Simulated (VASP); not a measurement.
# Cd4Sb2O (P1) in VASP: single point with PBE

Aim: the single point of Cd4Sb2O with PBE.

All numbers are computed with VASP 6.6.1; they aren't measurements. Logs are shortened: lines on timing, memory, paths and dates and some standing lists are left out, and cuts for length are marked.

**1. The cell of the first run**

The typed cell holds 7 atoms: a = 4.616 Å, b = 4.621 Å, c = 8.696 Å, α = 105.30°, β = 105.32°, γ = 90.14°.

**2. Single point, PBE**

File INCAR:

```
SYSTEM = Cd4Sb2O
ALGO = Normal
EDIFF = 1E-6
ENCUT = 520
GGA = PE
ISIF = 2
ISMEAR = 0
LASPH = .True.
LCHARG = .False.
LREAL = .False.
LWAVE = .False.
NBANDS = 41
NELM = 100
PREC = Accurate
SIGMA = 0.2
```

File KPOINTS:

```
k-points
0
Gamma
  6 6 6
  0 0 0
```

File POSCAR:

```
Cd4Sb2O
1.0
   -0.0056464995     -4.6160253408      0.0017687626
    4.6212045226      0.0057508828      0.0028906141
   -2.3028801107      2.3028834844      8.0635224156
Cd Sb O
4 2 1
Direct
    0.2499173363      0.7502824089      0.5003005116
    0.7503749233      0.2495338841      0.4998068198
    0.5025056177      0.0027747965      0.0051131585
   -0.0028716089      0.4978121714     -0.0049373818
    0.3640656664      0.3638080500      0.7280658571
    0.6357961297      0.6357288309      0.2718860735
    0.0002119356      0.0000598584     -0.0002350387
```

Potentials or basis: VASP PAW PBE potentials, release 64 (Cd, Sb, O).

Launch:

```sh
> cat potpaw_PBE.64/Cd/POTCAR potpaw_PBE.64/Sb/POTCAR potpaw_PBE.64/O/POTCAR > POTCAR
> mpirun -np 1 vasp_std > vasp.out
```

OUTCAR:

```text
SYSTEM = Cd4Sb2O
   EDIFF = 1E-6
   ENCUT = 520
   GGA = PE
   ISIF = 2
   ISMEAR = 0
   LASPH = .True.
   LREAL = .False.
   NELM = 100
   PREC = Accurate

 ion  position               nearest neighbor table
   1  0.250  0.750  0.500-   5 2.95   5 2.95   6 2.95   6 2.95   2 3.26   2 3.26   2 3.27   2 3.27

   2  0.750  0.250  0.500-   6 2.95   5 2.95   5 2.95   6 2.95   1 3.26   1 3.26   1 3.27   1 3.27

   3  0.503  0.003  0.005-   7 2.31   7 2.31   6 3.16   6 3.16   5 3.21   5 3.22   4 3.26   4 3.26
                             4 3.27   4 3.27
   4  0.997  0.498  0.995-   7 2.31   7 2.31   5 3.16   5 3.16   6 3.21   6 3.21   3 3.26   3 3.26
                             3 3.27   3 3.27
   5  0.364  0.364  0.728-   1 2.95   2 2.95   1 2.95   2 2.95   4 3.16   4 3.16   3 3.21   3 3.22

   6  0.636  0.636  0.272-   2 2.95   1 2.95   1 2.95   2 2.95   3 3.16   3 3.16   4 3.21   4 3.21

   7  0.000  0.000  1.000-   3 2.31   3 2.31   4 2.31   4 2.31

  LATTYP: Found a triclinic cell.
 ALAT       =     4.6160291332
 B/A-ratio  =     1.4132604572
 C/A-ratio  =     1.8852203420
 COS(alpha) =     0.0008219000
 COS(beta)  =     0.2664895939
 COS(gamma) =     0.7058357689

  Lattice vectors:

 A1 = (  -0.0056464995,  -4.6160253408,   0.0017687626)
 A2 = (   4.6155580231,  -4.6102744580,   0.0046593767)
 A3 = (  -2.3085266102,  -2.3131418564,   8.0652911782)

Analysis of symmetry for initial positions (statically):
=====================================================================
 Subroutine PRICEL returns:
 Original cell was already a primitive cell.

 Routine SETGRP: Setting up the symmetry group for a
 triclinic supercell.

 Subroutine GETGRP returns: Found  1 space group operations
 (whereof  1 operations were pure point group operations)
 out of a pool of  2 trial point group operations.

The static configuration has the point symmetry C_1 .

Analysis of symmetry for dynamics (positions and initial velocities):
=====================================================================
 Subroutine PRICEL returns:
 Original cell was already a primitive cell.

 Routine SETGRP: Setting up the symmetry group for a
 triclinic supercell.

 Subroutine GETGRP returns: Found  1 space group operations
 (whereof  1 operations were pure point group operations)
 out of a pool of  2 trial point group operations.

The dynamic configuration has the point symmetry C_1 .

 Subroutine INISYM returns: Found  1 space group operations
 (whereof  1 operations are pure point group operations),
 and found     1 'primitive' translations

[... 103 lines left out ...]
   NELM   =    100;   NELMIN=  2; NELMDL= -5     # of ELM steps
   EDIFF  = 0.1E-05   stopping-criterion for ELM
   LREAL  =      F    real-space projection
   EDIFFG = 0.1E-04   stopping-criterion for IOM
   NSW    =      0    number of steps for IOM
   IBRION =     -1    ionic relax: 0-MD 1-quasi-New 2-CG
   NFREE  =      0    steps in history (QN), initial steepest desc. (CG)
   ISIF   =      2    stress and relaxation
   ISYM   =      2    0-nonsym 1-usesym 2-fastsym
   POTIM  = 0.5000    time-step for ionic-motion
   TEBEG  =    0.0;   TEEND  =   0.0 temperature during run
   PSTRESS=    0.0 pullay stress
   NELECT =      64.0000    total number of electrons
   NUPDOWN=      -1.0000    fix difference up-down
   EMIN   =  10.00;   EMAX   =-10.00  energy-range for DOS
   EFERMI =   0.00;   METHOD = LEGACY
   ISMEAR =     0;   SIGMA  =   0.20  broadening in eV -4-tet -1-fermi 0-gaus
   EFERMI_NEDOS =   21; number of points for ismear=-14 and -15
   IALGO  =     38    algorithm
   IMIX   =      4    mixing-type and parameters
     AMIX     =   0.40;   BMIX     =  1.00
     AMIX_MAG =   1.60;   BMIX_MAG =  1.00
  volume/ion in A,a.u.               =      24.58       165.87
  Fermi-wavevector in a.u.,A,eV,Ry     =   1.177364  2.224894 18.860190  1.386185
  Thomas-Fermi vector in A             =   2.313711
   LORBIT       =      0    0 simple, 1 ext, 2 COOP (PROOUT), +10 PAW based schemes
   GGA     = PE    functional components
   LHFCALC =     F    Hartree Fock is set to
   AEXX    =    0.0000 exact exchange contribution
   IVDW    =     0    specifies the selected vdW correction
   LEPSILON=     F    determine dielectric tensor
   LRPA    =     F    only Hartree local field effects (RPA)
 non-spin polarized calculation
 Gauss-broadening in eV      SIGMA  =   0.20
  energy-cutoff  :      520.00
  volume of cell :      172.06
 maximum number of plane-waves:      4652
 NGX is ok and might be reduce to    36
   NGX = 17   NGY = 17   NGZ = 33

 number of electron      64.0000007 magnetization

 Free energy of the ion-electron system (eV)
  ---------------------------------------------------
  ext. energy  EPLUGINS =         0.00000000
  ---------------------------------------------------
  free energy    TOTEN  =       -17.52259161 eV

  energy without entropy =      -17.48521635  energy(sigma->0) =      -17.50390398

 E-fermi :   3.3312     XC(G=0):  -9.7809

 val. band max:        3.3298864316   @ k =   0.1667   0.0000   0.1667
 cond. band min:       3.3363773368   @ k =  -0.0000   0.1667   0.1667
 fundamental gap:      0.0064909051
 Fermi energy:         3.3311858836

 k-point     1 :       0.0000    0.0000    0.0000
  band No.  band energies     occupation
      1     -14.1098      2.00000
      2      -7.0467      2.00000
      3      -6.5833      2.00000
      4      -5.8675      2.00000
      5      -5.6763      2.00000
      6      -5.6097      2.00000
[... 1045 lines left out ...]
     40       8.1762      0.00000
     41       8.9045      0.00000

 [... further k-points ...]
[... 5 lines left out ...]
  --------------------------------------------------------------------------------------
  -------------------------------------------------------------------------------------
  Total        0.3028504      0.3203749      0.1408023     -0.0450355      0.0013632     -0.0182807
  in kB        2.8201097      2.9832956      1.3111357     -0.4193652      0.0126939     -0.1702279
  external PRESSURE =       2.3715137 kB  Pullay stress =       0.0000000 kB

 VOLUME and BASIS-vectors are now :
 -----------------------------------------------------------------------------
  energy-cutoff  :      520.00
  volume of cell :      172.06
      direct lattice vectors                 reciprocal lattice vectors
    -0.005646499 -4.616025341  0.001768763     0.000230828 -0.216613145  0.061929065
     4.621204523  0.005750883  0.002890614     0.216355405 -0.000240951  0.061858257
    -2.302880111  2.302883484  8.063522416    -0.000077610  0.000047601  0.123979522

 POSITION                                       TOTAL-FORCE (eV/Angst)
 -----------------------------------------------------------------------------------
      2.31367      0.00282      4.03680         0.000588     -0.000580     -0.000863
     -0.00209     -2.31132      4.03225        -0.002125      0.004365     -0.000789
     -0.00179     -2.30779      0.04213        -0.001857     -0.005031     -0.004689
      0.00335     -2.30839      8.02691        -0.001265     -0.003427      0.003443
      0.00253     -0.00179      5.87247         0.001493     -0.002508      0.021797
      2.30812     -2.30507      2.19532         0.002916     -0.000602     -0.020700
     -2.30206      2.30136      8.06163         0.000252      0.007783      0.001800
 -----------------------------------------------------------------------------------
    total drift:                               -0.000061     -0.000098      0.000026

  FREE ENERGIE OF THE ION-ELECTRON SYSTEM (eV)
  ---------------------------------------------------
  free  energy   TOTEN  =       -17.5225916087 eV

  energy  without entropy=      -17.4852163461  energy(sigma->0) =      -17.50390398
```

stdout:

```text
POSCAR found type information on POSCAR CdSbO
 POSCAR found :  3 types and       7 ions
 scaLAPACK will be used
 LDA part: xc-table for (Slater+PW92), standard interpolation
 POSCAR, INCAR and KPOINTS ok, starting setup
 FFT: planning ... GRIDC
 FFT: planning ... GRID_SOFT
 FFT: planning ... GRID
 WAVECAR not read
 entering main loop
```

Wall time 9.1 min (1 thread of Intel Xeon Platinum 8559C (Emerald Rapids), shared host); peak memory 0.75 GiB.

What came out:

```yaml
Free_energy: -17.5226 eV
Pressure: 0.2 GPa
Largest_force: 0.022 eV/Å
Band_gap_on_the_k_mesh: zero (bands 32 and 33 overlap by 0.55 eV)
```

Forces on the atoms (eV/Å):
```
Cd   0.001 -0.001 -0.001
Cd  -0.002  0.004 -0.001
Cd  -0.002 -0.005 -0.005
Cd  -0.001 -0.003  0.003
Sb   0.001 -0.003  0.022
Sb   0.003 -0.001 -0.021
O    0.000  0.008  0.002
```

Stress tensor (GPa, compression positive):
```
 0.28 -0.04 -0.02
-0.04  0.30  0.00
-0.02  0.00  0.13
```

Caveat: spin-orbit coupling is left out, which moves the levels of the heavy elements.
